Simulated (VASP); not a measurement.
Level of theory: LDA (Ceperley-Alder, Perdew-Zunger), VASP's LDA PAW potentials (set 64) (plane waves; VASP).

VASP ran on this input.

**POSCAR**
```
PbTiO3
1
    3.9700000000     0.0000000000     0.0000000000
    0.0000000000     3.9700000000     0.0000000000
    0.0000000000     0.0000000000     3.9700000000
Ti Pb O
1 1 3
Direct
  0.5000000000   0.5000000000   0.5000000000
  0.0000000000   0.0000000000   0.0000000000
  0.5000000000   0.0000000000   0.5000000000
  0.0000000000   0.5000000000   0.5000000000
  0.5000000000   0.5000000000   0.0000000000
```

**INCAR**
```
SYSTEM=PbTiO3
PREC=Accurate; ENCUT=400; LREAL=.False.
LASPH=.True.
EDIFF=1E-6; NELM=100; ALGO=Normal
LMAXMIX=4
ISMEAR=-1; SIGMA=0.01
ISIF=2
LWAVE=.False.; LCHARG=.False.
```

File KPOINTS:
```
Automatic mesh
0
Gamma
4 4 4
0 0 0
```

POTCAR, in this order: Ti_sv Pb_d O (LDA.64 set). Program: vasp_std.

What VASP printed:

OSZICAR:
```
       N       E                     dE             d eps       ncg     rms          rms(c)
DAV:   1     0.512444565105E+03    0.51244E+03   -0.19716E+04   528   0.175E+03
DAV:   2     0.260940459664E+02   -0.48635E+03   -0.47710E+03   552   0.511E+02
DAV:   3    -0.484654256314E+02   -0.74559E+02   -0.73555E+02   830   0.194E+02
DAV:   4    -0.520197953605E+02   -0.35544E+01   -0.35484E+01   736   0.386E+01
DAV:   5    -0.521625519749E+02   -0.14276E+00   -0.14270E+00   770   0.655E+00    0.229E+01
DAV:   6    -0.422161709105E+02    0.99464E+01   -0.72526E+01   776   0.712E+01    0.970E+00
DAV:   7    -0.420463948001E+02    0.16978E+00   -0.17766E+01   654   0.279E+01    0.633E+00
DAV:   8    -0.418248429969E+02    0.22155E+00   -0.93154E-01   590   0.883E+00    0.305E+00
DAV:   9    -0.417983593153E+02    0.26484E-01   -0.43313E-01   698   0.520E+00    0.117E+00
DAV:  10    -0.417864811923E+02    0.11878E-01   -0.22387E-01   636   0.413E+00    0.486E-01
DAV:  11    -0.417829052504E+02    0.35759E-02   -0.37959E-02   754   0.148E+00    0.139E-01
DAV:  12    -0.417828444171E+02    0.60833E-04   -0.43123E-03   750   0.616E-01    0.779E-02
DAV:  13    -0.417827661165E+02    0.78301E-04   -0.69563E-04   634   0.264E-01    0.913E-03
DAV:  14    -0.417827692873E+02   -0.31708E-05   -0.48102E-05   744   0.552E-02    0.749E-03
DAV:  15    -0.417827688469E+02    0.44048E-06   -0.69315E-06   636   0.298E-02
   1 F= -.41782769E+02 E0= -.41782769E+02  d E =-.169127E-14
```

OUTCAR:
```
------------------------ aborting loop because EDIFF is reached ----------------------------------------
  FORCE on cell =-STRESS in cart. coord.  units (eV):
  Direction    XX          YY          ZZ          XY          YZ          ZX
  --------------------------------------------------------------------------------------
  Total       -6.1655821     -6.1655821     -6.1655821      0.0000000      0.0000000     -0.0000000
  in kB     -157.8749222   -157.8749222   -157.8749222      0.0000000      0.0000000     -0.0000000
  external PRESSURE =    -157.8749222 kB  Pullay stress =       0.0000000 kB
  volume of cell :       62.57
      direct lattice vectors                 reciprocal lattice vectors
     3.970000000  0.000000000  0.000000000     0.251889169  0.000000000  0.000000000
     0.000000000  3.970000000  0.000000000     0.000000000  0.251889169  0.000000000
     0.000000000  0.000000000  3.970000000     0.000000000  0.000000000  0.251889169
 POSITION                                       TOTAL-FORCE (eV/Angst)
 -----------------------------------------------------------------------------------
      1.98500      1.98500      1.98500         0.000000      0.000000      0.000000
      0.00000      0.00000      0.00000         0.000000      0.000000      0.000000
      1.98500      0.00000      1.98500         0.000000      0.000000      0.000000
      0.00000      1.98500      1.98500         0.000000      0.000000      0.000000
      1.98500      1.98500      0.00000         0.000000      0.000000      0.000000
 -----------------------------------------------------------------------------------
    total drift:                                0.000000      0.000000      0.000000
  FREE ENERGIE OF THE ION-ELECTRON SYSTEM (eV)
  ---------------------------------------------------
  free  energy   TOTEN  =       -41.7827688469 eV

  energy  without entropy=      -41.7827688469  energy(sigma->0) =      -41.78276885
```
(Selected blocks of OUTCAR.)

File OUTCAR:
```
 val. band max:        5.8210982192   @ k =   0.5000   0.0000   0.0000

 cond. band min:       7.3641173697   @ k =   0.0000   0.0000   0.0000


 Fermi energy:         6.1259897983

 k-point     1 :       0.0000    0.0000    0.0000
  band No.  band energies     occupation
      1     -50.3806      2.00000
      2     -27.0069      2.00000
      3     -27.0069      2.00000
      4     -27.0069      2.00000
      5     -11.7299      2.00000
      6     -10.6735      2.00000
      7     -10.6735      2.00000
      8      -9.6546      2.00000
      9      -9.6546      2.00000
     10      -9.6546      2.00000
     11      -9.4586      2.00000
     12      -9.4586      2.00000
     13      -0.1357      2.00000
     14       2.0046      2.00000
     15       2.0046      2.00000
     16       2.0046      2.00000
     17       4.3944      2.00000
     18       4.3944      2.00000
     19       4.3944      2.00000
     20       4.8762      2.00000
     21       4.8762      2.00000
     22       4.8762      2.00000
     23       7.3641      0.00000
     24       7.3641      0.00000
     25       7.3641      0.00000
     26       9.5393      0.00000

 k-point     2 :       0.2500    0.0000    0.0000
  band No.  band energies     occupation
      1     -50.3800      2.00000
      2     -27.0361      2.00000
      3     -27.0059      2.00000
      4     -27.0059      2.00000
      5     -11.4743      2.00000
      6     -10.5849      2.00000
      7     -10.5611      2.00000
      8      -9.6755      2.00000
      9      -9.6755      2.00000
     10      -9.6529      2.00000
     11      -9.5828      2.00000
     12      -9.4512      2.00000
     13      -0.9242      2.00000
     14       2.1151      2.00000
     15       2.2377      2.00000
     16       2.2377      2.00000
     17       3.8108      2.00000
     18       3.8108      2.00000
     19       4.2738      2.00000
     20       4.6212      2.00000
     21       4.8185      2.00000
     22       4.8185      2.00000
...
```

At this cut-off the stress carries a Pulay error, which pulls relaxed volumes low. Unless said otherwise, spin-orbit coupling is left out, though it shifts the bands of the heavy elements here.

The structure is a typed PbTiO3 crystal (Pm-3m). The cell was not relaxed at this level. The run is one of a series of settings (GGA removed, POTCAR Ti_sv Pb_d O (LDA.64 set) against the base run), some of them coarse on purpose.
